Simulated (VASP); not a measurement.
Method: PBEsol GGA, VASP's PBE PAW potentials (set 64) (plane waves; VASP).

A VASP calculation is set up with these files.

### POSCAR
```
ZrS2 monolayer
1
    3.6359890023    -0.0000000000    -0.0000000000
   -1.8179945011     3.1488588654     0.0000000000
    0.0000000000     0.0000000000    18.9280501457
S Zr
2 1
Direct
  0.6666670000   0.3333330000   0.4234491438
  0.3333330000   0.6666670000   0.5765508562
  0.0000000000   1.0000000000   0.5000000000
```

File KPOINTS:
```
K-points
0
gamma
  12 12 1
0 0 0
```

INCAR:
```
! general
SYSTEM  = ZrS2 monolayer
PREC    = Normal
ENCUT   = 400
LREAL   = F   ! projection in real space or not
LASPH   = T   ! aspherical one-centre terms

! electronic loop
EDIFF   = 1E-6
NELM    = 100   ! most electronic steps
NELMIN  = 4
ALGO    = Normal
LMAXMIX = 4   ! l cut-off of mixed one-centre charges

! smearing
ISMEAR  = 0
SIGMA   = 0.05   ! width (eV)

! functional
GGA     = PS

! output
LWAVE   = F
LCHARG  = F
LORBIT  = 11   ! lm-projected
LVHAR   = T
```

POTCAR, in this order: S Zr_sv (PBE.64 set). Program: vasp_std. Read from the step before: WAVECAR.

The run wrote:

OUTCAR:
```
 ion  position               nearest neighbor table
   1  0.667  0.333  0.423-   3 2.55   3 2.55   3 2.55
   2  0.333  0.667  0.577-   3 2.55   3 2.55   3 2.55
   3  0.000  0.000  0.500-   1 2.55   2 2.55   1 2.55   2 2.55   1 2.55   2 2.55
  LATTYP: Found a hexagonal cell.
 ALAT       =     3.6359890023
 C/A-ratio  =     5.2057501092
 Subroutine PRICEL returns:
 Original cell was already a primitive cell.
 Subroutine GETGRP returns: Found 12 space group operations
The static configuration has the point symmetry D_3d.
The dynamic configuration has the point symmetry D_3d.
 Subroutine INISYM returns: Found 12 space group operations
 Subroutine IBZKPT returns following result:
 Found     19 irreducible k-points:

 Following reciprocal coordinates:
            Coordinates               Weight
  0.000000  0.000000  0.000000      1.000000
  0.083333  0.000000  0.000000      6.000000
  0.166667  0.000000  0.000000      6.000000
  0.250000  0.000000  0.000000      6.000000
  0.333333  0.000000  0.000000      6.000000
  0.416667  0.000000  0.000000      6.000000
  0.500000  0.000000  0.000000      3.000000
...
```

File OSZICAR:
```
       N       E                     dE             d eps       ncg     rms          rms(c)
DAV:   1    -0.225186217977E+02   -0.22519E+02   -0.83460E-04   656   0.437E-01    0.138E-02
DAV:   2    -0.225186167159E+02    0.50818E-05   -0.26930E-05   824   0.276E-02    0.526E-03
DAV:   3    -0.225186163312E+02    0.38476E-06   -0.11012E-06   520   0.697E-03    0.218E-03
DAV:   4    -0.225186159290E+02    0.40211E-06   -0.66002E-07   488   0.436E-03
   1 F= -.22518616E+02 E0= -.22518616E+02  d E =-.735623E-16
```

### OUTCAR
```
------------------------ aborting loop because EDIFF is reached ----------------------------------------
  FORCE on cell =-STRESS in cart. coord.  units (eV):
  Direction    XX          YY          ZZ          XY          YZ          ZX
  --------------------------------------------------------------------------------------
  Total       -0.0916812     -0.0916812     -0.0584584     -0.0000000      0.0000000     -0.0000000
  in kB       -0.6778119     -0.6778119     -0.4321913     -0.0000000      0.0000000     -0.0000000
  external PRESSURE =      -0.5959384 kB  Pullay stress =       0.0000000 kB
  volume of cell :      216.71
      direct lattice vectors                 reciprocal lattice vectors
     3.635989002  0.000000000  0.000000000     0.275028335  0.158787682  0.000000000
    -1.817994501  3.148858865  0.000000000     0.000000000  0.317575364  0.000000000
     0.000000000  0.000000000 18.928050146     0.000000000  0.000000000  0.052831644
 POSITION                                       TOTAL-FORCE (eV/Angst)
 -----------------------------------------------------------------------------------
      1.81800      1.04962      8.01507         0.000000      0.000000      0.006756
     -0.00000      2.09924     10.91298        -0.000000     -0.000000     -0.006756
      0.00000      0.00000      9.46403        -0.000000      0.000000      0.000000
 -----------------------------------------------------------------------------------
    total drift:                                0.000000     -0.000000      0.000000
  FREE ENERGIE OF THE ION-ELECTRON SYSTEM (eV)
  ---------------------------------------------------
  free  energy   TOTEN  =       -22.5186159290 eV

  energy  without entropy=      -22.5186159290  energy(sigma->0) =      -22.51861593

 total charge

# of ion       s       p       d       tot
------------------------------------------
    1        1.339   2.398   0.000   3.737
    2        1.339   2.398   0.000   3.737
    3        2.177   6.025   1.470   9.672
--------------------------------------------------
tot          4.856  10.821   1.470  17.146
```
(Selected blocks of OUTCAR.)

### OUTCAR
```
 val. band max:       -2.9691477230   @ k =   0.0000   0.0000   0.0000

 cond. band min:      -1.9310628670   @ k =   0.5000   0.0000   0.0000


 Fermi energy:        -2.6984852842

 k-point     1 :       0.0000    0.0000    0.0000
  band No.  band energies     occupation
      1     -51.6719      2.00000
      2     -29.7903      2.00000
      3     -29.6201      2.00000
      4     -29.6201      2.00000
      5     -15.4684      2.00000
      6     -14.2653      2.00000
      7      -6.8499      2.00000
      8      -5.6539      2.00000
      9      -5.6539      2.00000
     10      -3.8838      2.00000
     11      -2.9692      2.00000
     12      -2.9691      2.00000
     13      -1.3420      0.00000
     14      -1.3420      0.00000
     15      -0.4177      0.00000
     16       2.3327      0.00000

 k-point     2 :       0.0833    0.0000    0.0000
  band No.  band energies     occupation
      1     -51.6704      2.00000
      2     -29.7860      2.00000
      3     -29.6404      2.00000
      4     -29.6244      2.00000
      5     -15.3933      2.00000
      6     -14.2765      2.00000
      7      -6.7574      2.00000
      8      -5.8184      2.00000
      9      -5.6087      2.00000
     10      -3.7044      2.00000
     11      -3.4633      2.00000
     12      -3.1871      2.00000
     13      -1.2687      0.00000
     14      -1.0774      0.00000
     15      -0.3092      0.00000
     16       1.9354      0.00000

 k-point     3 :       0.1667    0.0000    0.0000
  band No.  band energies     occupation
      1     -51.6664      2.00000
      2     -29.7740      2.00000
      3     -29.6953      2.00000
      4     -29.6362      2.00000
      5     -15.1846      2.00000
      6     -14.3051      2.00000
      7      -6.5093      2.00000
      8      -6.0949      2.00000
      9      -5.4988      2.00000
     10      -4.4276      2.00000
     11      -3.5700      2.00000
     12      -3.4424      2.00000
     13      -1.3422      0.00000
...
```

The cell is a sheet with vacuum, built from ZrS2 (1T layered).
